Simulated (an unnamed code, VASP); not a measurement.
## Ag (Ag strained to the junction's net): VASP beside the unnamed code

Aim: how closely do two programs agree when they are given the same cell, functional and k mesh? The structure shown is the end of the unnamed-code relaxation below.

Main program and level: unnamed code; plane waves, with VASP 6.6.1 beside it; PBE.

### 1. Starting point

Symmetry: I4/mmm, No. 139, tetragonal system. Conventional cell: a = 3.019 Å, b = 3.019 Å, c = 3.956 Å, α = 90.00°, β = 90.00°, γ = 90.00°. Nearest to Ag lie 12 Ag at 2.91 to 3.02 Å.

### 2. The unnamed code: relaxation, PBE

The unnamed code runs on its default PAW (the set named soft_2) files.

This run makes the geometry at which the two programs are then compared.

input.yaml reads:

```yaml
crystal:
  lattice:
    - [3.019, 0.0, 0.0]
    - [0.0, 3.019, 0.0]
    - [0.0, 0.0, 4.0663424786]
  atoms:
    - { symbol: Ag, position: [0.0, 0.0, 0.0] }
    - { symbol: Ag, position: [0.5, 0.5, 0.5] }
kpoints:
  mp_grid: { grid: [12, 12, 8] }
scf:
  occupations: { method: fermi_dirac, width: 0.1 }
  max_iter: 150
hamiltonian:
  xc: pbe
relax:
  f_tol: 0.01
  max_steps: 40
  cell: { fix: [a, b, angles] }
```

On the command line:

```
$ dft run input.yaml --threads 4 --pin off --max-ram 10240MiB --backend cpu --events-out ev --progress --plain --runs-dir out
```

Numbers of over 12 decimals in the logs are rounded to 6 here.

The log of the run:

```text
Engine: dft, x86_64-unknown-linux-gnu
Pseudopotentials: kind: paw
Pseudopotential: Ag, paw, valence charge 19, recommended cutoff 420 eV (normal), Ag.paw
Functional definition: PBE
  parameter kappa = 0.804
  parameter beta = 0.066725
  exchange = pbe_x(kappa = kappa, mu = beta*pi^2/3)
  correlation = pbe_c(beta = beta)
Crystal: 2 atoms, lattice volume = 37.062 Å³
Basis set: ecut = 420 eV, 709 PW (Γ), exchange–correlation on 48×48×60 points (8 copies of the dense FFT grid, shifted against one another)
Bands: 23, of which v1, the nominal top of the filled ones, is band 19 counted from 1 (18 counted from 0)
Symmetry: 32 space group operations
Space group: I4/mmm (ITA 139), of the structure as read, at distance tolerance 3.3e-5 Å
k-points: 140 of 1152
Non-local potential: Ag, projectors of the file, l = 0: 3, l = 1: 2, l = 2: 2, l = 3: 1
PAW form: soft (Blöchl's): semilocal exchange-correlation on the pseudo side does not see the compensation charge
PAW one-centre angular grid: Ag, 590 points (default); XC on 64 Gauss nodes
Initial density: superposition of atomic densities (neutral atoms: chi_scale 0, normalization atom), corrected by the library's trained network
Initial wavefunctions: pseudopotential atomic-orbital guess
Functional: x = pbe(κ = 0.804, μ = 0.219515), c = pbe(β = 0.066725)
SCF iter   1: F=—  HF=-15181.099626 eV  |F-HF|=—  |Δ(HF+E_count)|=         —  Δρ=9.13e-4  dr2=1.10e-4  ethr=1.77e-3  ⟨swp⟩=4.6  Hψ=11770  notcnv=0
preconditioner: auto → Kerker (q_TF=auto, 2.740 Å⁻¹)  [metal: Δε(μ)=0.134 eV  Ē_g=10.622 eV  σ=0.100 eV  W_gap=0.32  n_scr=14 (ndim 8)  ℏωp=28.6 eV  f_vac=0.000  D(μ)=0.51/eV (n_scr^D=2)]
SCF iter   2: F=—  HF=-15181.100302 eV  |F-HF|=—  |Δ(HF+E_count)|=   6.76e-4  Δρ=4.47e-4  dr2=1.52e-5  ethr=2.90e-7  ⟨swp⟩=2.6  Hψ=7311  notcnv=0
SCF iter   3: F=—  HF=-15181.100359 eV  |F-HF|=—  |Δ(HF+E_count)|=   5.70e-5  Δρ=1.35e-4  dr2=1.48e-6  ethr=3.99e-8  ⟨swp⟩=2.0  Hψ=4765  notcnv=0
iter 4 did not close the SCF: its close was put off for the readings that it lacked (scf_convergence_deferred on its scf_iter line)
SCF iter   4: F=-15181.100366 eV  HF=-15181.100366 eV  |F-HF|=5.40e-8  |Δ(HF+E_count)|=   7.09e-6  Δρ=1.63e-5  dr2=4.70e-8  ethr=3.90e-9  ⟨swp⟩=2.0  Hψ=4792  notcnv=0
iter 5 did not close the SCF: its close was put off for the readings that it lacked (scf_convergence_deferred on its scf_iter line)
SCF iter   5: F=-15181.100366 eV  HF=-15181.100366 eV  |F-HF|=1.86e-10  |Δ(HF+E_count)|=   6.19e-8  Δρ=3.00e-6  dr2=3.14e-9  ethr=1.24e-10  ⟨swp⟩=2.2  Hψ=5099  notcnv=0
SCF iter   6: F=-15181.100366 eV  HF=-15181.100366 eV  |F-HF|=3.27e-11  |Δ(HF+E_count)|=  7.93e-10  Δρ=5.99e-7  dr2=1.23e-10  ethr=8.26e-12  ⟨swp⟩=1.5  Hψ=8496  notcnv=0
SCF 1 converged in 6 iterations: F = -15181.100366 eV  dr2 = 1.23e-10
  greatest PAW one-centre occupation: 1.000 electrons in one spin orbital (limit 2), on the Ag atom at site 1 (counted from 0), in its partial waves of l = 0
relax step   1: F+E_penalty+E_count = -15181.10036616 eV  Δ(F+E_penalty+E_count) = +0.000e0 eV  max|allowed force component| = 7.149e-30 eV/Å  Δτ_max = 0.0000 Å  P = -3.088 GPa  Ω = 37.062 Å³  fix = [a, b, alpha, beta, gamma]  reactions: a -3.346, b -3.346 GPa  (6 SCF iters, dr2 threshold 1.00e-7 eV, accepted)
[...]
relax step   2: F+E_penalty+E_count = -15181.10896245 eV  Δ(F+E_penalty+E_count) = -8.596e-3 eV  max|allowed force component| = 6.705e-30 eV/Å  Δτ_max = 0.0000 Å  P = -0.979 GPa  Ω = 36.108 Å³  energy of the carried Pulay correction = +3.743e-4 eV  fix = [a, b, alpha, beta, gamma]  reactions: a -1.406, b -1.406 GPa  (5 SCF iters, dr2 threshold 2.00e-7 eV, accepted)
[...]
relax step   3: F+E_penalty+E_count = -15181.10899950 eV  Δ(F+E_penalty+E_count) = -3.704e-5 eV  max|allowed force component| = 8.875e-30 eV/Å  Δτ_max = 0.0000 Å  P = -0.858 GPa  Ω = 36.059 Å³  energy of the carried Pulay correction = +3.938e-4 eV  fix = [a, b, alpha, beta, gamma]  reactions: a -1.293, b -1.293 GPa  (4 SCF iters, dr2 threshold 3.95e-8 eV, accepted)
[...]
relax step   4: F+E_penalty+E_count = -15181.10856889 eV  Δ(F+E_penalty+E_count) = +4.306e-4 eV  max|allowed force component| = 3.269e-29 eV/Å  Δτ_max = 0.0000 Å  P = -0.853 GPa  Ω = 36.059 Å³  fix = [a, b, alpha, beta, gamma]  reactions: a -1.289, b -1.289 GPa  stress off target by 1.87e-2 GPa on what of the cell is left free  SCF on the basis re-selected at this cell (its energy is not comparable with the rows above)  (6 SCF iters)
basis re-selected at this cell: Δ(F+E_penalty+E_count) = +4.306e-4 eV, ΔP = +0.006 GPa vs the last step (what re-selecting the basis moved, of the pressure what is left beyond the Pulay correction that the steps carried, after the strain that the cell walked since its last selection, with what the two solves' SCF thresholds leave and, on support functions, any second-order correction that the steps lacked; it is no measure of the basis error at this ecutwfc). The dense FFT grid was sized anew with the basis: this SCF ran on 24×24×27 points, the steps before it on 24×24×30, so part of this shift can come from that change (see relax.cell in the input reference). [rest of the remark cut]
SCF converged after 6 iterations
Free energy (F): -15181.108569 eV
Harris-Foulkes:  -15181.108569 eV  (|F-HF|=1.82e-12)
Internal energy: -15181.092474 eV  (E = F + TS)
E sigma→0 (E₀):  -15181.100521 eV
Entropy (-TS):   -0.016095 eV (-8.047 meV/atom)
Fermi energy:    16.174732 eV
--- Per-component energies (eV) ---
  E_band       = -509.060272
  E_kinetic    = 1053.721955
  E_local      = -4561.543960  (includes V_loc(G=0)·N_el)
  E_nonlocal   = 160.161325
  E_hartree    = 2065.463442
  E_xc         = -369.287761
  E_vxc        = -469.173242  (∫ρ·V_xc dr)
  E_paw        = -7804.095960  (= ΣΔE_a)
  E_vpaw       = -823.153957  (= ΣTr[D̂ρ^β])
  E_aug_tail   = 0.000630  (compensation charges beyond the density's cutoff)
  E_ewald      = -5725.512145
  E_smearing   = -0.016095  (= −TS)
  E_closure    = -0.000000  (closes the sum)
  Σ components = -15181.108569   (vs F -15181.108569, Δ=0.00e0)
--- Forces (eV/Å), atoms counted from 1 ---
  atom   1  Ag    -0.00000000     0.00000000     0.00000000
  atom   2  Ag     0.00000000     0.00000000    -0.00000000
  max |Σ_I F_I| component: 3.31e-29 eV/Å
--- Stress (GPa, compression-positive) ---
       -1.288741       0.000000       0.000000
       -0.000000      -1.288741       0.000000
        0.000000       0.000000       0.018669
  P = ⅓ Tr σ = -0.8529 GPa (-8.529 kbar)
--- Relaxed structure (3 steps of the walk, 3 accepted, 1 SCFs on fresh bases) ---
  F+E_penalty+E_count = -15181.10856889 eV   max|allowed force component| = 3.269e-29 eV/Å   (the final SCF, on the basis selected at the relaxed cell)
  cell:  # Å, volume = 36.0591 Å³
    - [3.019, 0, 0.0]
    - [0, 3.019, 0.0]
    - [0.0, 0.0, 3.956292]
  atoms:
    - { symbol: Ag, position: [0.0, 0.0, 0.0] }
    - { symbol: Ag, position: [0.5, 0.5, 0.500000] }
```

Elapsed: 8.8 s, on 4 threads of Intel Xeon Platinum 8259CL at 2.50GHz (Skylake/Cascade Lake), shared host; peak memory 0.49 GiB.

Reading the cycles: dr2 is the Hartree energy of the density residual (eV), the measure of convergence; HF is the Harris–Foulkes estimate of the energy, which meets the free energy F at convergence.

### 3. VASP: single point, PBE

The same cell, functional, mesh and smearing now go to VASP, with its own data sets.

Lines of VASP's logs that name or quote its potential files are left out.

INCAR reads:

```
SYSTEM = Ag
  PREC = Accurate
  ENCUT = 520
  EDIFF = 1E-6
  ISMEAR = -1
  SIGMA = 0.1
  LREAL = .False.
  LASPH = .True.
  NELM = 80
  ALGO = Normal
  ISIF = 2
  LWAVE = .False.
  LCHARG = .False.
  GGA = PE
  NBANDS = 18
```

POSCAR reads:

```
Ag
1.0
    3.0190000000      0.0000000000      0.0000000000
    0.0000000000      3.0190000000      0.0000000000
    0.0000000000      0.0000000000      3.9562917105
Ag
2
Direct
    0.0000000000      0.0000000000      0.0000000000
    0.5000000000      0.5000000000      0.5000000000
```

KPOINTS reads:

```
Automatic mesh
0
Gamma
  12 12 8
  0 0 0
```

Potentials, in the order of the species: Ag (PBE family, release 64).

On the command line:

```
$ mpirun -np 1 vasp_std > vasp.out
```

The log of the run:

```text
[banner, memory and clock lines left out]
POSCAR found type information on POSCAR Ag
 POSCAR found :  1 types and       2 ions
 LDA part: xc-table for (Slater+PW92), standard interpolation
 POSCAR, INCAR and KPOINTS ok, starting setup
 FFT: planning ... GRIDC
 FFT: planning ... GRID_SOFT
 FFT: planning ... GRID
 WAVECAR not read
 entering main loop
N       E                     dE             d eps       ncg     rms          rms(c)
DAV:   1     0.127063198516E+03    0.12706E+03   -0.11400E+04  5048   0.118E+03
DAV:   2    -0.379208383576E+01   -0.13086E+03   -0.12405E+03  5242   0.264E+02
DAV:   3    -0.590594989623E+01   -0.21139E+01   -0.21071E+01  5742   0.381E+01
DAV:   4    -0.591352685525E+01   -0.75770E-02   -0.75760E-02  5468   0.225E+00
DAV:   5    -0.591360126070E+01   -0.74405E-04   -0.74405E-04  5508   0.232E-01    0.639E+00
DAV:   6    -0.545385999783E+01    0.45974E+00   -0.11593E+00  5228   0.115E+01    0.425E+00
DAV:   7    -0.544171047503E+01    0.12150E-01   -0.13422E-02  5352   0.107E+00    0.245E+00
DAV:   8    -0.543692928574E+01    0.47812E-02   -0.11650E-03  5266   0.283E-01    0.110E-01
DAV:   9    -0.543694500676E+01   -0.15721E-04   -0.18693E-05  5678   0.317E-02    0.416E-02
DAV:  10    -0.543695712209E+01   -0.12115E-04   -0.85091E-06  5464   0.268E-02    0.415E-03
DAV:  11    -0.543695668598E+01    0.43611E-06   -0.82779E-08  2858   0.266E-03
   1 F= -.54369567E+01 E0= -.54288766E+01  d E =-.161603E-01
```

OUTCAR, selected parts (step 3):

```text
 ion  position               nearest neighbor table
   1  0.000  0.000  0.000-   2 2.91   2 2.91   2 2.91   2 2.91   2 2.91   2 2.91   2 2.91   2 2.91

   2  0.500  0.500  0.500-   1 2.91   1 2.91   1 2.91   1 2.91   1 2.91   1 2.91   1 2.91   1 2.91

   2 primitive cells build up your supercell.

   2 primitive cells build up your supercell.

----------------------------------------------------------------------------------------

  volume of cell :      18.0295

  direct lattice vectors                    reciprocal lattice vectors
    -1.509500000 -1.509500000 -1.978145855    -0.000000000 -0.331235508 -0.252761948
     1.509500000  1.509500000 -1.978145855     0.331235508  0.000000000 -0.252761948
     1.509500000 -1.509500000  1.978145855     0.331235508 -0.331235508  0.000000000

 Following reciprocal coordinates:
            Coordinates               Weight
  0.000000  0.000000  0.000000      1.000000
  0.083333  0.000000  0.000000      4.000000
  0.166667  0.000000  0.000000      4.000000
  0.250000  0.000000  0.000000      4.000000
  0.333333  0.000000  0.000000      4.000000
  0.416667  0.000000  0.000000      4.000000
  0.500000  0.000000  0.000000      2.000000
  0.083333  0.083333  0.000000      4.000000
  0.166667  0.083333  0.000000      8.000000
  0.250000  0.083333  0.000000      8.000000
  0.333333  0.083333  0.000000      8.000000
  0.416667  0.083333  0.000000      8.000000
  0.500000  0.083333  0.000000      4.000000
  0.166667  0.166667  0.000000      4.000000
  0.250000  0.166667  0.000000      8.000000
[...]
13      17.3032      0.00000
     14      17.3032      0.00000
     15      17.5998      0.00000
     16      17.5998      0.00000
     17      21.5508      0.00000
     18      21.5508      0.00000

 k-point    14 :       0.1667    0.1667    0.0000
  band No.  band energies     occupation
      1       1.2823      2.00000
      2       2.0238      2.00000
      3       2.1903      2.00000
      4       2.6120      2.00000
      5       3.3728      2.00000
      6       3.5815      2.00000
      7       3.6378      2.00000
      8       3.7286      2.00000
      9       4.2296      2.00000
     10       4.2413      2.00000
     11       4.9530      2.00000
     12      12.2668      0.00000
     13      14.7277      0.00000
     14      14.7672      0.00000
     15      16.0042      0.00000
     16      23.9733      0.00000
     17      24.0135      0.00000
     18      24.4807      0.00000

 k-point    15 :       0.2500    0.1667    0.0000
  band No.  band energies     occupation
      1       1.7341      2.00000
      2       2.1835      2.00000
      3       2.4709      2.00000
      4       2.4812      2.00000
      5       3.3054      2.00000
      6       3.5021      2.00000
      7       3.5917      2.00000
      8       3.8750      2.00000
      9       4.0627      2.00000
     10       4.3293      2.00000
     11       4.9115      2.00000
     12      12.7240      0.00000
     13      13.2622      0.00000
     14      15.3164      0.00000
     15      16.3310      0.00000
     16      22.3455      0.00000
     17      22.7044      0.00000
     18      23.9016      0.00000

 k-point    16 :       0.3333    0.1667    0.0000
  band No.  band energies     occupation
      1       2.1226      2.00000
      2       2.3371      2.00000
      3       2.3966      2.00000
      4       2.7451      2.00000
      5       2.9323      2.00000
      6       3.3957      2.00000
      7       3.8333      2.00000
      8       3.9816      2.00000
      9       4.1313      2.00000
     10       4.7309      2.00000
     11       4.7790      2.00000
     12      10.6944      0.00000
     13      14.5106      0.00000
     14      15.9066      0.00000
     15      17.1133      0.00000
     16      20.6138      0.00000
     17      20.9532      0.00000
     18      22.4283      0.00000

 [... further k-points ...]

------------------------ aborting loop because EDIFF is reached ----------------------------------------

  FORCE on cell =-STRESS in cart. coord.  units (eV):
  Direction    XX          YY          ZZ          XY          YZ          ZX
  --------------------------------------------------------------------------------------
  augment   184.30483   184.30483   184.16053     0.00000     0.00000     0.00000
  -------------------------------------------------------------------------------------
  Total       -0.3126592     -0.3126592     -0.0223327      0.0000000     -0.0000000     -0.0000000
  in kB      -13.8920786    -13.8920786     -0.9922873      0.0000000     -0.0000000     -0.0000000
  external PRESSURE =      -9.5921482 kB  Pullay stress =       0.0000000 kB

 VOLUME and BASIS-vectors are now :
 -----------------------------------------------------------------------------
  energy-cutoff  :      520.00
  volume of cell :       36.06
      direct lattice vectors                 reciprocal lattice vectors
     3.019000000  0.000000000  0.000000000     0.331235508  0.000000000  0.000000000
     0.000000000  3.019000000  0.000000000     0.000000000  0.331235508  0.000000000
     0.000000000  0.000000000  3.956291710     0.000000000  0.000000000  0.252761948

 POSITION                                       TOTAL-FORCE (eV/Angst)
 -----------------------------------------------------------------------------------
      0.00000      0.00000      0.00000         0.000000      0.000000     -0.000000
      1.50950      1.50950      1.97815        -0.000000     -0.000000      0.000000
 -----------------------------------------------------------------------------------
    total drift:                                0.000000      0.000000     -0.000000

  FREE ENERGIE OF THE ION-ELECTRON SYSTEM (eV)
  ---------------------------------------------------
  free  energy   TOTEN  =        -5.4369566860 eV

  energy  without entropy=       -5.4207964227  energy(sigma->0) =       -5.42887655

[... 8 further parts left out ...]
```

The run ends at a pressure of -0.96 GPa.

### 4. Side by side

Known differences besides the potentials themselves: the data sets hold 38 valence electrons in the unnamed code (on its default PAW (the set named soft_2) files) and 22 in VASP; the cutoff is 420 eV in the unnamed code and 520 eV in VASP; the unnamed code's pressure holds a Pulay correction, VASP's none. Total energies have different zeros and are not compared.

Both answers:

```tsv
quantity	unnamed code	VASP	difference
pressure (GPa)	-0.85	-0.96	+0.11
```

### 5. Summary of results

| Item | Value |
| --- | --- |
| difference in pressure (single point, PBE) | 0.11 GPa |

**Reading.** The difference in pressure is 0.11 GPa (single point, PBE), within the 1 GPa picked in this series as the mark of a large difference. The data sets hold unlike numbers of valence electrons (38 in the unnamed code and 22 in VASP), so part of the differences may come from the potentials. 1 further pair of this series is not shown here. Such differences can come from data sets, numerical settings and the points named under the comparisons, not from the functional's error against experiment.

[Lines on the potential files, build, host, timing and source positions are cut from VASP's logs without a mark.]

[Logs are printed without paths, hosts, clocks, repeated set-up lines and the standing remarks that a program may print on its own settings, such as how far it seeks lower states.]

[Hosts, paths, dates, database ids (printed as entryN), source tags and the programs' standing remarks are cut or masked in the printed files.]

[VASP runs that did not converge can be left out without a line of their own.]
